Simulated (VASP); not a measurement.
Computed with HSE06 screened hybrid, VASP's PBE PAW potentials (set 64) (plane waves; VASP 6.6.1).

A VASP calculation is set up with these files.

**KPOINTS**
```
Automatic mesh
0
Gamma
1 1 1
0 0 0
```

File POSCAR:
```
B32N31
1
    7.2488848259     0.0000000000     0.0000000000
    0.0000000000     7.2488848259     0.0000000000
    0.0000000000     0.0000000000     7.2488848259
B N
32 31
Direct
  0.4978662776   0.9990718364   0.9988693623
  0.7490921627   0.2501945731   0.0004363506
  0.7490272167   0.0005701484   0.2500032285
  0.9994724484   0.0004131493   0.0002567759
  0.2486208096   0.2478405489   0.9981024019
  0.5000616901   0.4990942596   0.9994566625
  0.7521575948   0.7508192942   0.9984315470
  0.2486342894   0.9982875557   0.2476859126
  0.4839078929   0.2402351884   0.2401564463
  0.7786864224   0.5272242084   0.2220470463
  0.5000570582   0.9995567363   0.4988277240
  0.7777076667   0.2231229882   0.5261399142
  0.7521681758   0.9985358961   0.7507218931
  0.0016617112   0.5018494800   0.9976531068
  0.2504302542   0.7497131329   0.9995399925
  0.0003705460   0.2496603238   0.2494040644
  0.2486814244   0.4997138025   0.2495946952
  0.5000454024   0.7498289896   0.2501887869
  0.0017352904   0.9977904657   0.5017236509
  0.2486545658   0.2497926943   0.4995032342
  0.4838946300   0.5091659606   0.5091057841
  0.7490882607   0.7488057913   0.4990556394
  0.2504024243   0.9996748689   0.7495729972
  0.5000463307   0.2504512662   0.7497556645
  0.7490273552   0.4992429890   0.7486870192
  0.0016834296   0.7516030643   0.2474065767
  0.0003918942   0.4998524854   0.4995968180
  0.2486223253   0.7511719117   0.5014303456
  0.0017486715   0.2475438438   0.7514851308
  0.2486349558   0.5015917496   0.7509817276
  0.4978784973   0.7504270440   0.7502404619
  0.9994585074   0.7489830934   0.7488113628
  0.6237196563   0.1283347120   0.1281730509
  0.8756662044   0.3743871967   0.1244588646
  0.8753551080   0.1249212403   0.3743047754
  0.1247421580   0.1247420932   0.1245880489
  0.3744181837   0.3750831546   0.1253234262
  0.6239650937   0.6237309705   0.1255426785
  0.8746501642   0.8761976949   0.1246977038
  0.3743858261   0.1254401155   0.3749266463
  0.8756727615   0.6248100551   0.3748647513
  0.6240228182   0.1259424555   0.6233465079
  0.8753730331   0.3749585406   0.6243482473
  0.8746427622   0.1248533036   0.8758961053
  0.1257034758   0.6253210423   0.1239463824
  0.3752251277   0.8744493172   0.1246344499
  0.1243701854   0.3747330854   0.3745392872
  0.3744332850   0.6239348547   0.3742075436
  0.6248084043   0.8746876711   0.3745465962
  0.1256065045   0.1241385445   0.6251271759
  0.3744044223   0.3743495294   0.6238404871
  0.6237286273   0.6210767832   0.6209311912
  0.8746209543   0.8733542775   0.6243863700
  0.3752207835   0.1247973350   0.8742621150
  0.6248013926   0.3747188062   0.8745853712
  0.8746289713   0.6245636198   0.8730379070
  0.1256036805   0.8748048032   0.3745611243
  0.1247666245   0.6246910358   0.6245135432
  0.3752388885   0.8750095581   0.6244728152
  0.1256059548   0.3747082430   0.8744710897
  0.3752369205   0.6246471737   0.8748166558
  0.6250356341   0.8747985911   0.8744777778
  0.1249272117   0.8747008563   0.8745339869
```

INCAR:
```
SYSTEM = B32N31
PREC = Normal; ENCUT = 400; LREAL = Auto
LASPH = .True.; ISYM = 0; NELECT = 250.0
EDIFF = 1E-5; NELM = 50; NELMIN = 4
ALGO = Normal
ISMEAR = 0; SIGMA = 0.05
GGA = PE; LHFCALC = .True.; AEXX = 0.25
HFSCREEN = 0.2; PRECFOCK = Fast
ISPIN = 2; MAGMOM = 63*0.0317; NUPDOWN = 2
ISIF = 0
LWAVE = .False.; LCHARG = .False.; LORBIT = 10
```

POTCAR, in this order: B N (PBE.64 set). Program: vasp_gam. Read from the step before: WAVECAR.

What VASP printed:

**OSZICAR**
```
       N       E                     dE             d eps       ncg     rms          rms(c)
DAV:   1    -0.640041242637E+03   -0.64004E+03   -0.75850E+00   632   0.832E+00    0.266E+00
DAV:   2    -0.640075132545E+03   -0.33890E-01   -0.11997E-01   728   0.859E-01    0.172E+00
DAV:   3    -0.640056291953E+03    0.18841E-01   -0.11609E-02   736   0.297E-01    0.965E-01
DAV:   4    -0.640051408048E+03    0.48839E-02   -0.66026E-03   712   0.198E-01    0.543E-01
DAV:   5    -0.640050237640E+03    0.11704E-02   -0.13192E-03   716   0.949E-02    0.305E-01
DAV:   6    -0.640049852902E+03    0.38474E-03   -0.33251E-04   706   0.541E-02    0.166E-01
DAV:   7    -0.640049743589E+03    0.10931E-03   -0.11975E-04   714   0.326E-02    0.876E-02
DAV:   8    -0.640049712887E+03    0.30702E-04   -0.25906E-05   460   0.159E-02    0.490E-02
DAV:   9    -0.640049703419E+03    0.94683E-05   -0.98136E-06   440   0.102E-02
   1 F= -.64004970E+03 E0= -.64004970E+03  d E =-.169540E-20  mag=     2.0000
```

**OUTCAR**
```
------------------------ aborting loop because EDIFF is reached ----------------------------------------
  volume of cell :      380.90
      direct lattice vectors                 reciprocal lattice vectors
     7.248884826  0.000000000  0.000000000     0.137952254  0.000000000  0.000000000
     0.000000000  7.248884826  0.000000000     0.000000000  0.137952254  0.000000000
     0.000000000  0.000000000  7.248884826     0.000000000  0.000000000  0.137952254
  FREE ENERGIE OF THE ION-ELECTRON SYSTEM (eV)
  ---------------------------------------------------
  free  energy   TOTEN  =      -640.0497034188 eV

  energy  without entropy=     -640.0497034188  energy(sigma->0) =     -640.04970342

  exchange ACFDT corr.  =         0.00000000  see jH, gK, PRB 81, 115126

 total charge

# of ion       s       p       d       tot
------------------------------------------
    1        0.670   1.319   0.000   1.989
    2        0.670   1.330   0.000   1.999
    3        0.670   1.330   0.000   2.000
    4        0.672   1.340   0.000   2.012
    5        0.673   1.334   0.000   2.007
    6        0.671   1.331   0.000   2.002
    7        0.669   1.321   0.000   1.990
    8        0.673   1.335   0.000   2.008
    9        0.702   1.279   0.000   1.981
   10        0.716   1.356   0.000   2.072
   11        0.671   1.331   0.000   2.002
   12        0.719   1.348   0.000   2.067
   13        0.669   1.322   0.000   1.991
   14        0.670   1.325   0.000   1.995
   15        0.672   1.340   0.000   2.012
   16        0.671   1.336   0.000   2.007
   17        0.673   1.337   0.000   2.010
   18        0.671   1.331   0.000   2.002
   19        0.671   1.325   0.000   1.995
   20        0.673   1.336   0.000   2.009
   21        0.702   1.279   0.000   1.981
   22        0.670   1.330   0.000   2.000
   23        0.672   1.340   0.000   2.012
   24        0.671   1.331   0.000   2.002
   25        0.670   1.330   0.000   2.000
   26        0.670   1.325   0.000   1.995
   27        0.671   1.336   0.000   2.007
   28        0.673   1.334   0.000   2.007
   29        0.671   1.325   0.000   1.995
   30        0.673   1.335   0.000   2.008
   31        0.670   1.319   0.000   1.989
   32        0.672   1.340   0.000   2.012
   33        1.229   2.698   0.000   3.927
   34        1.231   2.718   0.000   3.950
   35        1.231   2.718   0.000   3.949
   36        1.226   2.720   0.000   3.946
   37        1.232   2.715   0.000   3.946
   38        1.230   2.714   0.000   3.944
   39        1.227   2.714   0.000   3.941
   40        1.232   2.715   0.000   3.947
   41        1.231   2.718   0.000   3.950
   42        1.230   2.714   0.000   3.944
   43        1.231   2.717   0.000   3.949
   44        1.227   2.715   0.000   3.941
   45        1.226   2.719   0.000   3.945
   46        1.226   2.718   0.000   3.944
   47        1.230   2.717   0.000   3.947
   48        1.232   2.715   0.000   3.946
   49        1.230   2.716   0.000   3.945
   50        1.226   2.719   0.000   3.946
   51        1.232   2.715   0.000   3.947
   52        1.229   2.698   0.000   3.927
   53        1.227   2.715   0.000   3.941
   54        1.226   2.718   0.000   3.944
   55        1.230   2.716   0.000   3.946
   56        1.227   2.714   0.000   3.941
   57        1.233   2.711   0.000   3.945
   58        1.226   2.720   0.000   3.946
   59        1.226   2.718   0.000   3.944
   60        1.233   2.712   0.000   3.945
   61        1.226   2.718   0.000   3.944
   62        1.233   2.698   0.000   3.931
   63        1.229   2.705   0.000   3.934
--------------------------------------------------
tot         59.733 126.665   0.000 186.398

 magnetization (x)

# of ion       s       p       d       tot
------------------------------------------
    1        0.003   0.008   0.000   0.011
    2        0.001   0.005   0.000   0.006
    3        0.001   0.005   0.000   0.006
    4        0.001   0.003   0.000   0.003
    5        0.003   0.011   0.000   0.014
    6        0.001   0.003   0.000   0.004
    7        0.002   0.007   0.000   0.009
    8        0.003   0.011   0.000   0.014
    9        0.024   0.140   0.000   0.165
   10        0.012   0.148   0.000   0.160
   11        0.001   0.003   0.000   0.003
   12        0.011   0.131   0.000   0.141
   13        0.002   0.007   0.000   0.009
   14        0.001   0.002   0.000   0.003
   15        0.001   0.003   0.000   0.004
   16        0.002   0.010   0.000   0.011
   17        0.002   0.002   0.000   0.004
   18        0.001   0.003   0.000   0.004
   19        0.001   0.002   0.000   0.003
   20        0.002   0.002   0.000   0.003
   21        0.024   0.140   0.000   0.164
   22        0.001   0.005   0.000   0.006
...
```
(Selected blocks of OUTCAR.)

The cell is charged, with a uniform compensating background. The supercell is sampled at Γ alone, which is coarse: total energies, pressure and levels can be off, energies of defects by several tenths of an eV.

The cell is a supercell with a defect, built from BN (zinc blende): vac_N, charge +1. The total moment is held at 2 μB (NUPDOWN = 2), a high-spin triplet; the singlet isn't computed here and may well lie lower, so this energy shouldn't be taken as the defect's ground state. The cell's shape comes from a PBE relaxation.
